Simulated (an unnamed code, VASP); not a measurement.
# Cross-check of B2O3 (glassy B2O3) between VASP and the unnamed code, part 2 of 2

One calculation is typed for both programs; each brings its own data sets. How far apart do they land? Of the first pair: The structure shown is the start of the unnamed-code relaxation below; VASP solves that cell, so the two are compared at the walk's first step.

VASP 6.6.1 and the unnamed code.

So far. Step 3 (VASP: single point, PBE, start cell, pair 1): The run ends at a pressure of 21.58 GPa, with forces up to 2.4 eV/Å.

### Step 4. Comparison

Known differences besides the potentials themselves: fixed occupations in the unnamed code, narrow Gaussian smearing in VASP; the cutoff is 420 eV in the unnamed code and 520 eV in VASP (PREC = Accurate, projectors in real space). Total energies have different zeros and are not compared.

Forces on 10 of the 100 atoms, those with the largest forces and the largest differences (eV/Å; atoms numbered as in POSCAR):

| atom | unnamed code x, y, z | VASP x, y, z |
| --- | --- | --- |
| B8 | -0.096, -0.072, -0.117 | -0.027, -0.150, -0.107 |
| B18 | 0.033, -0.009, 0.013 | 0.032, -0.115, 0.039 |
| B19 | 0.073, -0.044, 0.235 | -0.012, -0.006, 0.315 |
| O43 | -0.429, -1.756, -1.034 | -0.431, -1.753, -1.028 |
| O48 | 0.122, -1.618, 1.282 | 0.118, -1.620, 1.279 |
| O55 | -0.887, -1.718, 0.514 | -0.881, -1.701, 0.513 |
| O72 | -1.263, 1.364, 0.445 | -1.253, 1.345, 0.443 |
| O80 | -1.845, -1.001, -1.220 | -1.843, -1.008, -1.230 |
| O82 | -1.329, -1.115, -0.544 | -1.313, -1.102, -0.533 |
| O88 | 0.691, -0.097, -1.902 | 0.699, -0.088, -1.895 |

The forces differ by 30 meV/Å r.m.s., which is 4.5 % of the r.m.s. force of 0.659 eV/Å (both taken over all components).

### Step 5. The unnamed code: relaxation, PBE

This run makes the geometry at which the two programs are then compared.

The structure compared here is the end of the unnamed-code relaxation.

This is the run of step 2 again, met here at its other cell.

### Step 6. VASP: single point, PBE, relaxed atoms in a fixed cell, pair 2

The same cell, functional and mesh now go to VASP, with its own data sets.

Input file INCAR:

```
SYSTEM = B2O3
PREC = Accurate
ENCUT = 600
EDIFF = 1E-06
NELM = 120
ISMEAR = 0
SIGMA = 0.01
LREAL = Auto
ALGO = Normal
GGA = PE
NBANDS = 312
LORBIT = 11
LWAVE = .FALSE.
LCHARG = .FALSE.
ISIF = 2
LASPH = .TRUE.
GGA_COMPAT = .FALSE.
EFERMI = MIDGAP
NCORE = 2
```

Input file POSCAR:

```
B2O3
1.0
    9.6362000000      0.2520900000      0.3043700000
    0.2520900000     10.2819500000     -0.1162800000
    0.3043700000     -0.1162800000     10.4694200000
B O
40 60
Direct
    0.5892600000      0.4431000000      0.6649400000
    0.3692300000      0.4262600000      0.8084500000
    0.2930700000      0.9073900000      0.7844500000
    0.2490600000      0.6634400000      0.7938700000
    0.0287200000      0.3560500000      0.6377100000
    0.3400400000      0.8636800000      0.0776200000
    0.5727000000      0.4756800000      0.1916500000
    0.8041300000      0.3840700000      0.5298600000
    0.5191200000      0.6721600000      0.6126800000
    0.9527900000      0.9962200000      0.2795400000
    0.0838800000      0.5763900000      0.1854800000
    0.5733000000      0.7557700000      0.8373500000
    0.7401700000      0.5202700000      0.3592200000
    0.2471700000      0.2454900000      0.5975300000
    0.0246700000      0.5884000000      0.7093200000
    0.8591500000      0.7619300000      0.0215900000
    0.9534400000      0.1882300000      0.1494000000
    0.4876300000      0.6465900000      0.0357300000
    0.9009200000      0.0406800000      0.5110500000
    0.7856400000      0.7466600000      0.4300200000
    0.5362200000      0.9721000000      0.9605700000
    0.0818800000      0.0730900000      0.8583100000
    0.3839500000      0.3768800000      0.4417000000
    0.3161400000      0.7710200000      0.4766800000
    0.6676800000      0.0884200000      0.6397600000
    0.4323500000      0.0496100000      0.6301600000
    0.5448200000      0.0203700000      0.2573100000
    0.2974500000      0.0830700000      0.3123500000
    0.2016800000      0.2484000000      0.1652900000
    0.8672400000      0.7692400000      0.6516900000
[... 64 atom lines left out ...]
    0.3104800000      0.5489800000      0.8311000000
    0.1278600000      0.6727200000      0.7324900000
    0.4871300000      0.2834300000      0.4133900000
    0.7834900000      0.7486700000      0.1353900000
    0.4364900000      0.7386700000      0.5324300000
    0.9893400000      0.5031900000      0.1277100000
```

Input file KPOINTS:

```
Automatic mesh
0
Gamma
1 1 1
0 0 0
```

PAW data sets: B and O (PBE family, release 64).

Run with:

```
mpirun -np 8 vasp_gam
```

Numbers of over 12 decimals in the logs are rounded to 6 here.

Log:

```text
[... set-up lines as in an earlier step ...]
 entering main loop
       N       E                     dE             d eps       ncg     rms          rms(c)
DAV:   1     0.473284604995E+04    0.47328E+04   -0.32250E+05   632   0.173E+03
DAV:   2    -0.494039863065E+03   -0.52269E+04   -0.50255E+04   776   0.419E+02
DAV:   3    -0.865561576687E+03   -0.37152E+03   -0.36795E+03   720   0.115E+02
DAV:   4    -0.872378306731E+03   -0.68167E+01   -0.67892E+01   720   0.168E+01
[...]
DAV:  15    -0.797878133021E+03    0.60136E-05   -0.10362E-04   720   0.358E-02    0.121E-02
DAV:  16    -0.797878137666E+03   -0.46444E-05   -0.40090E-05   696   0.149E-02    0.111E-02
DAV:  17    -0.797878136970E+03    0.69560E-06   -0.62666E-06   704   0.633E-03
   1 F= -.79787814E+03 E0= -.79787814E+03  d E =0.000000E+00
```

Parts of OUTCAR (step 6):

```text
  FREE ENERGIE OF THE ION-ELECTRON SYSTEM (eV)
  ---------------------------------------------------
  free  energy   TOTEN  =      -797.8781369700 eV

  energy  without entropy=     -797.8781369700  energy(sigma->0) =     -797.87813697
```

The run ends at a pressure of 3.87 GPa, with forces up to 0.097 eV/Å.

### Step 7. Differences

What differs besides the data sets and the points named for the pairs above, as far as they apply: the cutoff is 420 eV in the unnamed code and 600 eV in VASP (PREC = Accurate, projectors in real space). Total energies have different zeros and are not compared.

Compared:

| quantity | unnamed code | VASP | difference |
| --- | --- | --- | --- |
| pressure (GPa) | 3.99 | 3.87 | +0.12 |
| gap on the k mesh (eV) | 5.472 | 5.441 | +0.031 |

Forces on 7 of the 100 atoms, those with the largest forces and the largest differences (eV/Å; atoms numbered as in POSCAR):

| atom | unnamed code x, y, z | VASP x, y, z |
| --- | --- | --- |
| B1 | -0.008, -0.007, 0.016 | 0.014, -0.074, 0.054 |
| B9 | 0.002, -0.003, -0.001 | 0.011, 0.064, -0.055 |
| B14 | 0.008, -0.003, 0.002 | 0.025, -0.066, 0.028 |
| B17 | 0.001, 0.020, -0.010 | -0.059, 0.048, -0.023 |
| B18 | 0.013, -0.008, 0.005 | -0.012, -0.077, 0.026 |
| B19 | 0.001, -0.003, 0.008 | -0.046, 0.026, 0.081 |
| B35 | 0.006, 0.016, 0.005 | 0.004, 0.081, -0.020 |

The forces differ by 22 meV/Å r.m.s., where the r.m.s. force is 0.007 eV/Å in the unnamed code and 0.024 eV/Å in VASP: the atoms lie near their places of rest in the unnamed code, so a percentage would say little (all taken over all components). A gap on the mesh is an upper bound, since the band edges may lie between its points.

### Step 8. What came out

| Property | Result |
| --- | --- |
| r.m.s. force difference (single point, PBE, start cell, pair 1) | 4.5 % of the r.m.s. force |
| r.m.s. force difference (single point, PBE, relaxed atoms in a fixed cell, pair 2) | 22 meV/Å |

**Reading.** The r.m.s. force difference is 22 meV/Å (single point, PBE, relaxed atoms in a fixed cell, pair 2), beyond the 12 meV/Å picked in this series as the mark of a large difference. What causes the difference of the single point, PBE, start cell, pair 1 pair stays open here. What causes the difference of the single point, PBE, relaxed atoms in a fixed cell, pair 2 pair stays open here. How closely two codes agree says nothing of how well the functional describes the real material.

[Lines on the potential files, build, host, timing and source positions are cut from VASP's logs without a mark.]

[Logs are printed without paths, hosts, clocks, repeated set-up lines and the standing remarks that a program may print on its own settings, such as how far it seeks lower states.]

[Hosts, paths, dates, database ids (printed as entryN), source tags and the programs' standing remarks are cut or masked in the printed files.]

[VASP runs that did not converge can be left out without a line of their own.]
